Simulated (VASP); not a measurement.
Level of theory: PBEsol GGA, VASP's PBE PAW potentials (set 64) (plane waves; VASP).

VASP input:

File KPOINTS:
```
Automatic
0
G
4 4 6
0 0 0
```

### POSCAR
```
MoSi2
1
   -1.6050000000     1.6050000000     3.9250000000
    1.6050000000    -1.6050000000     3.9250000000
    1.6050000000     1.6050000000    -3.9250000000
Si Mo
2 1
Direct
  0.6650000000   0.6650000000   0.0000000000
  0.3350000000   0.3350000000   0.0000000000
  0.0000000000   0.0000000000   0.0000000000
```

### INCAR
```
! general
SYSTEM   =  MoSi2
PREC     =  Accurate
ENCUT    =  300
LREAL    =  .FALSE.
LASPH    =  .TRUE.   ! aspherical one-centre terms

! electronic loop
EDIFF    =  1E-6
NELM     =  100
ALGO     =  Normal   ! blocked Davidson
LMAXMIX  =  4

! smearing
ISMEAR   =  0
SIGMA    =  0.1

! functional
GGA      =  PS

! ions
ISIF     =  2   ! forces and stress, cell fixed

! output
LWAVE    =  .FALSE.
LCHARG   =  .FALSE.
```

POTCAR, in this order: Si Mo_sv (PBE.64 set). Program: vasp_std.

Output of the run:

### OSZICAR
```
       N       E                     dE             d eps       ncg     rms          rms(c)
DAV:   1     0.664803953152E+02    0.66480E+02   -0.84999E+03   882   0.918E+02
DAV:   2    -0.246188677506E+02   -0.91099E+02   -0.89251E+02  1013   0.248E+02
DAV:   3    -0.260494014763E+02   -0.14305E+01   -0.14178E+01  1048   0.292E+01
DAV:   4    -0.260551455957E+02   -0.57441E-02   -0.57433E-02   978   0.206E+00
DAV:   5    -0.260551904746E+02   -0.44879E-04   -0.44877E-04  1062   0.158E-01    0.219E+01
DAV:   6    -0.252456646782E+02    0.80953E+00   -0.75724E+00   929   0.188E+01    0.483E+00
DAV:   7    -0.251061446840E+02    0.13952E+00   -0.10722E+00   908   0.662E+00    0.446E+00
DAV:   8    -0.250655559417E+02    0.40589E-01   -0.11922E-01   978   0.274E+00    0.425E-01
DAV:   9    -0.250645484480E+02    0.10075E-02   -0.20537E-03   978   0.378E-01    0.233E-01
DAV:  10    -0.250644428565E+02    0.10559E-03   -0.54244E-04   978   0.221E-01    0.538E-02
DAV:  11    -0.250644332195E+02    0.96370E-05   -0.15642E-04   971   0.977E-02    0.297E-02
DAV:  12    -0.250644305025E+02    0.27169E-05   -0.19393E-05   922   0.313E-02    0.572E-03
DAV:  13    -0.250644301716E+02    0.33089E-06   -0.43983E-07   475   0.631E-03
   1 F= -.25064430E+02 E0= -.25063654E+02  d E =-.155210E-02
```

File OUTCAR:
```
------------------------ aborting loop because EDIFF is reached ----------------------------------------
  FORCE on cell =-STRESS in cart. coord.  units (eV):
  Direction    XX          YY          ZZ          XY          YZ          ZX
  --------------------------------------------------------------------------------------
  Total       -0.8271675     -0.8271675     -0.7961580      0.0000000      0.0000000      0.0000000
  in kB      -32.7683320    -32.7683320    -31.5398866      0.0000000      0.0000000      0.0000000
  external PRESSURE =     -32.3588502 kB  Pullay stress =       0.0000000 kB
  volume of cell :       40.44
      direct lattice vectors                 reciprocal lattice vectors
    -1.605000000  1.605000000  3.925000000     0.000000000  0.311526480  0.127388535
     1.605000000 -1.605000000  3.925000000     0.311526480  0.000000000  0.127388535
     1.605000000  1.605000000 -3.925000000     0.311526480  0.311526480  0.000000000
 POSITION                                       TOTAL-FORCE (eV/Angst)
 -----------------------------------------------------------------------------------
      0.00000      0.00000      5.22025        -0.000000     -0.000000     -0.020456
      0.00000      0.00000      2.62975        -0.000000     -0.000000      0.020456
      0.00000      0.00000      0.00000         0.000000      0.000000      0.000000
 -----------------------------------------------------------------------------------
    total drift:                                0.000000      0.000000     -0.000000
  FREE ENERGIE OF THE ION-ELECTRON SYSTEM (eV)
  ---------------------------------------------------
  free  energy   TOTEN  =       -25.0644301716 eV

  energy  without entropy=      -25.0628780729  energy(sigma->0) =      -25.06365412
```
(Selected blocks of OUTCAR.)

File OUTCAR:
```
 val. band max:       11.7889772456   @ k =  -0.2500  -0.2500   0.1667

 cond. band min:      11.9617938648   @ k =   0.5000   0.5000   0.3333


 Fermi energy:        11.8897604955

 k-point     1 :       0.0000    0.0000    0.0000
  band No.  band energies     occupation
      1     -48.5131      2.00000
      2     -22.7083      2.00000
      3     -22.6391      2.00000
      4     -22.6391      2.00000
      5      -1.2753      2.00000
      6       5.7332      2.00000
      7       8.7166      2.00000
      8       9.0302      2.00000
      9       9.4880      2.00000
     10       9.4880      2.00000
     11      12.4585      0.00000
     12      15.2267      0.00000
     13      15.3001      0.00000
     14      15.6012      0.00000
     15      15.6012      0.00000

 k-point     2 :       0.2500    0.0000    0.0000
  band No.  band energies     occupation
      1     -48.5050      2.00000
      2     -22.7662      2.00000
      3     -22.6986      2.00000
      4     -22.6271      2.00000
      5      -0.1806      2.00000
      6       5.3740      2.00000
      7       7.0960      2.00000
      8       8.7084      2.00000
      9       9.9820      2.00000
     10      10.0785      2.00000
     11      10.8135      2.00000
     12      13.5829      0.00000
     13      14.2734      0.00000
     14      16.2467      0.00000
     15      16.4769      0.00000

 k-point     3 :       0.5000    0.0000    0.0000
  band No.  band energies     occupation
      1     -48.4956      2.00000
      2     -22.8906      2.00000
      3     -22.6888      2.00000
      4     -22.6151      2.00000
      5       2.5727      2.00000
      6       2.6245      2.00000
      7       7.1520      2.00000
      8       7.6329      2.00000
      9       9.5260      2.00000
     10       9.5297      2.00000
     11      11.5927      1.99997
     12      14.3127      0.00000
     13      15.1930      0.00000
     14      16.1340      0.00000
     15      16.3077      0.00000
...
```

At this cut-off the stress carries a Pulay error, which pulls relaxed volumes low.

The structure is a typed MoSi2 crystal. The cell was not relaxed at this level. The k-mesh is coarse (spacing up to 0.53 per Å, 2π included), so the numbers may not be converged in it. The apparent gap between the printed valence band maximum and conduction band minimum comes from this sparse sampling: MoSi2 is metallic, with bands that overlap, as the occupations show already on this mesh: 10 bands are filled at Γ and 11 at the next two k-points. The run is one of a series of settings (KPOINTS 4×4×6 Γ-centred mesh against the base run), some of them coarse on purpose.
